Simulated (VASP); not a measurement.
# RbZnBr3 (perovskite type (invented)) (P4/mmm) in VASP: single point with PBEsol

Aim: the single point of RbZnBr3 (perovskite type (invented)) with PBEsol.

Everything below comes from runs of VASP 6.6.1. Logs are shortened: lines on timing, memory, paths and dates and some standing lists are left out, and cuts for length are marked.

### 1 The cell of the first run

The structure is tetragonal, space group P4/mmm (No. 123). The conventional cell has a = 5.199 Å, b = 5.199 Å, c = 5.225 Å, α = 90.00°, β = 90.00°, γ = 90.00°. Rb (site symmetry 4/mmm) has 12 Br at 3.68 to 3.69 Å and 8 Zn at 4.51 Å within 4.8 Å. Within 3.4 Å of Zn (site symmetry 4/mmm) lie 6 Br at 2.60 to 2.61 Å. Br (site symmetry 4/mmm) has 2 Zn at 2.61 Å within 3.4 Å. Within 3.4 Å of Br (site symmetry mmm) lie 2 Zn at 2.60 Å.

### 2 Single point, PBEsol (strain zz of +0.005)

INCAR

```
SYSTEM = RbZnBr3
  PREC = Accurate
  ENCUT = 520
  EDIFF = 1E-7
  ISMEAR = 0
  SIGMA = 0.01
  LREAL = .False.
  LASPH = .True.
  NELM = 60
  ALGO = Normal
  ISIF = 2
  LWAVE = .False.
  LCHARG = .False.
  GGA = PS
  NBANDS = 29
```

KPOINTS

```
regular mesh
0
Gamma
  6 6 6
  0 0 0
```

POSCAR

```
RbZnBr3
1.0
    5.1993760199      0.0000000000      0.0000000000
    0.0000000000      5.1993760199      0.0000000000
    0.0000000000      0.0000000000      5.2253729000
Rb Zn Br
1 1 3
Direct
    0.0000000000      0.0000000000      0.0000000000
    0.5000000000      0.5000000000      0.5000000000
    0.5000000000      0.5000000000      0.0000000000
    0.5000000000      0.0000000000      0.5000000000
    0.0000000000      0.5000000000      0.5000000000
```

Potentials or basis: VASP PAW PBE potentials, release 64 (Rb_sv, Zn, Br).

The run is started by

```sh
> cat potpaw_PBE.64/Rb_sv/POTCAR potpaw_PBE.64/Zn/POTCAR potpaw_PBE.64/Br/POTCAR > POTCAR
> mpirun -np 1 vasp_std > vasp.out
```

OUTCAR:

```text
SYSTEM = RbZnBr3
   PREC = Accurate
   ENCUT = 520
   EDIFF = 1E-7
   ISMEAR = 0
   LREAL = .False.
   LASPH = .True.
   NELM = 60
   ISIF = 2
   GGA = PS

 ion  position               nearest neighbor table
   1  0.000  0.000  0.000-   3 3.68   3 3.68   3 3.68   3 3.68   5 3.69   4 3.69   5 3.69   5 3.69
                             5 3.69   4 3.69   4 3.69   4 3.69
   2  0.500  0.500  0.500-   4 2.60   5 2.60   4 2.60   5 2.60   3 2.61   3 2.61
   3  0.500  0.500  0.000-   2 2.61   2 2.61   1 3.68   1 3.68   1 3.68   1 3.68
   4  0.500  0.000  0.500-   2 2.60   2 2.60   1 3.69   1 3.69   1 3.69   1 3.69
   5  0.000  0.500  0.500-   2 2.60   2 2.60   1 3.69   1 3.69   1 3.69   1 3.69

  LATTYP: Found a simple tetragonal cell.
 ALAT       =     5.1993760199
 C/A-ratio  =     1.0050000000

  Lattice vectors:

 A1 = (   5.1993760199,   0.0000000000,   0.0000000000)
 A2 = (   0.0000000000,   5.1993760199,   0.0000000000)
 A3 = (   0.0000000000,   0.0000000000,   5.2253729000)

Analysis of symmetry for initial positions (statically):
=====================================================================
 Subroutine PRICEL returns:
 Original cell was already a primitive cell.

 Routine SETGRP: Setting up the symmetry group for a
 simple tetragonal supercell.

 Subroutine GETGRP returns: Found 16 space group operations
 (whereof 16 operations were pure point group operations)
 out of a pool of 16 trial point group operations.

The static configuration has the point symmetry D_4h.

Analysis of symmetry for dynamics (positions and initial velocities):
=====================================================================
 Subroutine PRICEL returns:
 Original cell was already a primitive cell.

 Routine SETGRP: Setting up the symmetry group for a
 simple tetragonal supercell.

 Subroutine GETGRP returns: Found 16 space group operations
 (whereof 16 operations were pure point group operations)
 out of a pool of 16 trial point group operations.

The dynamic configuration has the point symmetry D_4h.

 Subroutine INISYM returns: Found 16 space group operations
 (whereof 16 operations are pure point group operations),
 and found     1 'primitive' translations

----------------------------------------------------------------------------------------

                                     Primitive cell

  volume of cell :     141.2602

  direct lattice vectors                    reciprocal lattice vectors
     5.199376020  0.000000000  0.000000000     0.192330771  0.000000000  0.000000000
     0.000000000  5.199376020  0.000000000     0.000000000  0.192330771  0.000000000
     0.000000000  0.000000000  5.225372900     0.000000000  0.000000000  0.191373902

  length of vectors
     5.199376020  5.199376020  5.225372900     0.192330771  0.192330771  0.191373902

  position of ions in fractional coordinates (direct lattice)
     0.000000000  0.000000000  0.000000000
     0.500000000  0.500000000  0.500000000
     0.500000000  0.500000000  0.000000000
     0.500000000  0.000000000  0.500000000
     0.000000000  0.500000000  0.500000000

  ion indices of the primitive-cell ions
   primitive index   ion index
                 1           1
                 2           2
                 3           3
                 4           4
                 5           5

----------------------------------------------------------------------------------------

 KPOINTS: regular mesh

Automatic generation of k-mesh.
 Grid dimensions read from file:
 generate k-points for:    6    6    6

 Generating k-lattice:

  Cartesian coordinates                     Fractional coordinates (reciprocal lattice)
     0.032055129  0.000000000  0.000000000     0.166666667  0.000000000  0.000000000
     0.000000000  0.032055129  0.000000000     0.000000000  0.166666667  0.000000000
     0.000000000  0.000000000  0.031895650     0.000000000  0.000000000  0.166666667

  Length of vectors
     0.032055129  0.032055129  0.031895650

  Shift w.r.t. Gamma in fractional coordinates (k-lattice)
     0.000000000  0.000000000  0.000000000

 Subroutine IBZKPT returns following result:
 ===========================================

 Found     40 irreducible k-points:

 Following reciprocal coordinates:
            Coordinates               Weight
  0.000000  0.000000  0.000000      1.000000
  0.166667  0.000000  0.000000      4.000000
  0.333333  0.000000  0.000000      4.000000
  0.500000  0.000000  0.000000      2.000000
  0.166667  0.166667  0.000000      4.000000
  0.333333  0.166667  0.000000      8.000000
[... 16 lines left out ...]
  0.333333  0.000000  0.333333      8.000000
  0.500000  0.000000  0.333333      4.000000
 [... further k-points ...]
   k-points           NKPTS =     40   k-points in BZ     NKDIM =     40   number of bands    NBANDS=     29
   number of dos      NEDOS =    301   number of ions     NIONS =      5
   total plane-waves  NPLWV =  64000
   dimension x,y,z NGX =    40 NGY =   40 NGZ =   40
   dimension x,y,z NGXF=    80 NGYF=   80 NGZF=   80
   ions per type =               1   1   3
   NGX,Y,Z   is equivalent  to a cutoff of  12.79, 12.79, 12.73 a.u.
   NGXF,Y,Z  is equivalent  to a cutoff of  25.58, 25.58, 25.45 a.u.
 SYSTEM =  RbZnBr3
   PREC   = accura    normal or accurate (medium, high low for compatibility)
   ISTART =      0    job   : 0-new  1-cont  2-samecut
   ICHARG =      2    charge: 1-file 2-atom 10-const
   ISPIN  =      1    spin polarized calculation?
   LNONCOLLINEAR =      F non collinear calculations
   LSORBIT =      F    spin-orbit coupling
   LASPH  =      T    aspherical Exc in radial PAW
   ENCUT  =  520.0 eV  38.22 Ry    6.18 a.u.   9.67  9.67  9.72*2*pi/ulx,y,z
   NELM   =     60;   NELMIN=  2; NELMDL= -5     # of ELM steps
   EDIFF  = 0.1E-06   stopping-criterion for ELM
   LREAL  =      F    real-space projection
   EDIFFG = 0.1E-05   stopping-criterion for IOM
   NSW    =      0    number of steps for IOM
   IBRION =     -1    ionic relax: 0-MD 1-quasi-New 2-CG
   NFREE  =      0    steps in history (QN), initial steepest desc. (CG)
   ISIF   =      2    stress and relaxation
   ISYM   =      2    0-nonsym 1-usesym 2-fastsym
   POTIM  = 0.5000    time-step for ionic-motion
   TEBEG  =    0.0;   TEEND  =   0.0 temperature during run
   PSTRESS=    0.0 pullay stress
   NELECT =      42.0000    total number of electrons
   NUPDOWN=      -1.0000    fix difference up-down
   EMIN   =  10.00;   EMAX   =-10.00  energy-range for DOS
   EFERMI =   0.00;   METHOD = LEGACY
   ISMEAR =     0;   SIGMA  =   0.01  broadening in eV -4-tet -1-fermi 0-gaus
   EFERMI_NEDOS =   21; number of points for ismear=-14 and -15
   IALGO  =     38    algorithm
   IMIX   =      4    mixing-type and parameters
     AMIX     =   0.40;   BMIX     =  1.00
     AMIX_MAG =   1.60;   BMIX_MAG =  1.00
  volume/ion in A,a.u.               =      28.25       190.65
  Fermi-wavevector in a.u.,A,eV,Ry     =   1.092659  2.064826 16.244048  1.193904
  Thomas-Fermi vector in A             =   2.228929
   LORBIT       =      0    0 simple, 1 ext, 2 COOP (PROOUT), +10 PAW based schemes
   GGA     = PS    functional components
   LHFCALC =     F    Hartree Fock is set to
   AEXX    =    0.0000 exact exchange contribution
   IVDW    =     0    specifies the selected vdW correction
   LEPSILON=     F    determine dielectric tensor
   LRPA    =     F    only Hartree local field effects (RPA)
 non-spin polarized calculation
 Gauss-broadening in eV      SIGMA  =   0.01
  energy-cutoff  :      520.00
  volume of cell :      141.26
 maximum number of plane-waves:      3840
 NGX is ok and might be reduce to    40
   NGX = 19   NGY = 19   NGZ = 19

 number of electron      41.9999975 magnetization

 Free energy of the ion-electron system (eV)
  ---------------------------------------------------
  ext. energy  EPLUGINS =         0.00000000
  ---------------------------------------------------
  free energy    TOTEN  =       -13.91383856 eV

  energy without entropy =      -13.91383856  energy(sigma->0) =      -13.91383856

 E-fermi :   0.2675     XC(G=0):  -8.8303

 val. band max:        0.1869571675   @ k =   0.5000   0.5000   0.5000
 cond. band min:       0.3135646434   @ k =   0.0000   0.0000   0.0000
 fundamental gap:      0.1266074759
 Fermi energy:         0.2674758157

 k-point     1 :       0.0000    0.0000    0.0000
  band No.  band energies     occupation
      1     -24.7368      2.00000
      2     -13.9468      2.00000
      3     -13.0516      2.00000
      4     -13.0400      2.00000
      5      -8.8703      2.00000
      6      -8.8688      2.00000
[... 21 lines left out ...]
     28       6.8454      0.00000
     29      10.3713      0.00000

 k-point     2 :       0.1667    0.0000    0.0000
  band No.  band energies     occupation
      1     -24.7364      2.00000
      2     -13.8991      2.00000
      3     -13.0985      2.00000
      4     -13.0404      2.00000
      5      -8.8663      2.00000
      6      -8.8648      2.00000
[... 21 lines left out ...]
     28       7.1965      0.00000
     29       9.8854      0.00000

 k-point     3 :       0.3333    0.0000    0.0000
  band No.  band energies     occupation
      1     -24.7357      2.00000
      2     -13.7799      2.00000
      3     -13.2205      2.00000
      4     -13.0364      2.00000
      5      -8.8583      2.00000
      6      -8.8567      2.00000
[... 21 lines left out ...]
     28       8.1406      0.00000
     29       8.4753      0.00000

 k-point     4 :       0.5000    0.0000    0.0000
  band No.  band energies     occupation
      1     -24.7354      2.00000
      2     -13.6939      2.00000
      3     -13.3078      2.00000
      4     -13.0343      2.00000
      5      -8.8543      2.00000
      6      -8.8527      2.00000
[... 597 lines left out ...]
     28       8.1979      0.00000
     29       8.5268      0.00000

 k-point    23 :       0.3333    0.0000    0.3333
  band No.  band energies     occupation
      1     -24.7348      2.00000
      2     -13.6173      2.00000
      3     -13.2383      2.00000
      4     -13.1509      2.00000
      5      -8.8601      2.00000
      6      -8.8463      2.00000
[... 21 lines left out ...]
     28       8.2386      0.00000
     29       8.5524      0.00000

 k-point    24 :       0.5000    0.0000    0.3333
  band No.  band energies     occupation
      1     -24.7345      2.00000
      2     -13.5147      2.00000
      3     -13.3107      2.00000
      4     -13.1701      2.00000
      5      -8.8579      2.00000
      6      -8.8490      2.00000
[... 21 lines left out ...]
     28       8.4791      0.00000
     29       8.7946      0.00000

 [... further k-points ...]

------------------------ aborting loop because EDIFF is reached ----------------------------------------

  FORCE on cell =-STRESS in cart. coord.  units (eV):
  Direction    XX          YY          ZZ          XY          YZ          ZX
  --------------------------------------------------------------------------------------
  -------------------------------------------------------------------------------------
  Total       -0.0278322     -0.0278322     -0.1659838      0.0000000     -0.0000000      0.0000000
  in kB       -0.3156733     -0.3156733     -1.8825932      0.0000000     -0.0000000      0.0000000
  external PRESSURE =      -0.8379800 kB  Pullay stress =       0.0000000 kB

 VOLUME and BASIS-vectors are now :
 -----------------------------------------------------------------------------
  energy-cutoff  :      520.00
  volume of cell :      141.26
      direct lattice vectors                 reciprocal lattice vectors
     5.199376020  0.000000000  0.000000000     0.192330771  0.000000000  0.000000000
     0.000000000  5.199376020  0.000000000     0.000000000  0.192330771  0.000000000
     0.000000000  0.000000000  5.225372900     0.000000000  0.000000000  0.191373902

 POSITION                                       TOTAL-FORCE (eV/Angst)
 -----------------------------------------------------------------------------------
      0.00000      0.00000      0.00000         0.000000      0.000000      0.000000
      2.59969      2.59969      2.61269         0.000000      0.000000      0.000000
      2.59969      2.59969      0.00000         0.000000      0.000000      0.000000
      2.59969      0.00000      2.61269         0.000000      0.000000      0.000000
      0.00000      2.59969      2.61269         0.000000      0.000000      0.000000
 -----------------------------------------------------------------------------------
    total drift:                               -0.000000      0.000000     -0.000000

  FREE ENERGIE OF THE ION-ELECTRON SYSTEM (eV)
  ---------------------------------------------------
  free  energy   TOTEN  =       -13.9138385563 eV

  energy  without entropy=      -13.9138385563  energy(sigma->0) =      -13.91383856
```

It took 87 s on 1 thread of AMD EPYC 9R45 (Zen 5), shared host; peak memory 0.31 GiB.

Results:

```yaml
Free_energy: -13.9138 eV
Pressure: -0.1 GPa
Band_gap_on_the_k_mesh: 0.13 eV, indirect (least direct gap 0.62 eV)
```

Stress tensor (GPa, compression positive):
```
-0.03  0.00  0.00
 0.00 -0.03  0.00
 0.00  0.00 -0.19
```

Caveat: the cell differs from its parent crystal (strain zz of +0.005); the PAW data sets were made with another functional, which shifts forces and pressure a little. A k mesh can miss the band edges.
